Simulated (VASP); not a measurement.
Method: PBE GGA, VASP's PBE PAW potentials (set 64) (plane waves; VASP).

A VASP calculation is set up with these files.

**INCAR**
```
ALGO  =  Normal
EDIFF  =  1E-6
EDIFFG  =  -0.02
ENCUT  =  500
GGA  =  PE
IBRION  =  2
ISIF  =  3
ISMEAR  =  1
LASPH  =  .TRUE.
LCHARG  =  .FALSE.
LMAXMIX  =  4
LREAL  =  .FALSE.
LWAVE  =  .FALSE.
NELM  =  100
NSW  =  40
PREC  =  Accurate
PSTRESS  =  50
SIGMA  =  0.1
SYSTEM  =  CuGaSe2
```

**KPOINTS**
```
kpoints
0
gamma
8 8 8
0 0 0
```

### POSCAR
```
CuGaSe2
1.0
 -2.7753567353   2.7753567353   5.4976030577
  2.7753567353  -2.7753567353   5.4976030577
  2.7753567353   2.7753567353  -5.4976030577
Ga Cu Se
2 2 4
Cart
  0.0000000000   0.0000000000   5.4976030577
  2.7753567353   0.0000000000   2.7488015289
  0.0000000000   0.0000000000   0.0000000000
  0.0000000000   2.7753567353   2.7488015289
  1.4265055112   1.3876783676   6.8720038221
  4.1630351030   1.3488512241  -1.3744007644
  1.3488512241   1.3876783676   1.3744007644
 -1.3876783676   1.4265055112   4.1232022933
```

POTCAR, in this order: Ga_d Cu Se (PBE.64 set). Program: vasp_std.

What does the run give for the energy per atom (σ→0) and pressure?

| Quantity | Result |
|---|---|
| energy per atom (σ→0) | -3.869 eV/atom |
| pressure | 49.6 kbar |

OSZICAR:
```
...
DAV:  10    -0.309487504054E+02   -0.34303E-02   -0.62975E-02  7428   0.387E+00    0.193E-01
DAV:  11    -0.309497545668E+02   -0.10042E-02   -0.12479E-02  7654   0.164E+00    0.136E-01
DAV:  12    -0.309494922502E+02    0.26232E-03   -0.19415E-03  7404   0.863E-01    0.250E-02
DAV:  13    -0.309495165952E+02   -0.24345E-04   -0.22465E-04  6337   0.859E-02    0.140E-02
DAV:  14    -0.309495251747E+02   -0.85794E-05   -0.55041E-05  7692   0.120E-01    0.112E-02
DAV:  15    -0.309495224872E+02    0.26875E-05   -0.14221E-05  6004   0.750E-02    0.332E-03
DAV:  16    -0.309495230809E+02   -0.59375E-06   -0.42439E-06  5516   0.151E-02
   1 F= -.25663483E+02 E0= -.25663632E+02  d E =-.256635E+02
```

The compound is CuGaSe2 in the chalcopyrite structure. It was relaxed first under an external pressure of 5 GPa. With PSTRESS set, F and E0 in the last line of OSZICAR include the PV term, so they are enthalpies. The energy per atom in the table leaves that term out.
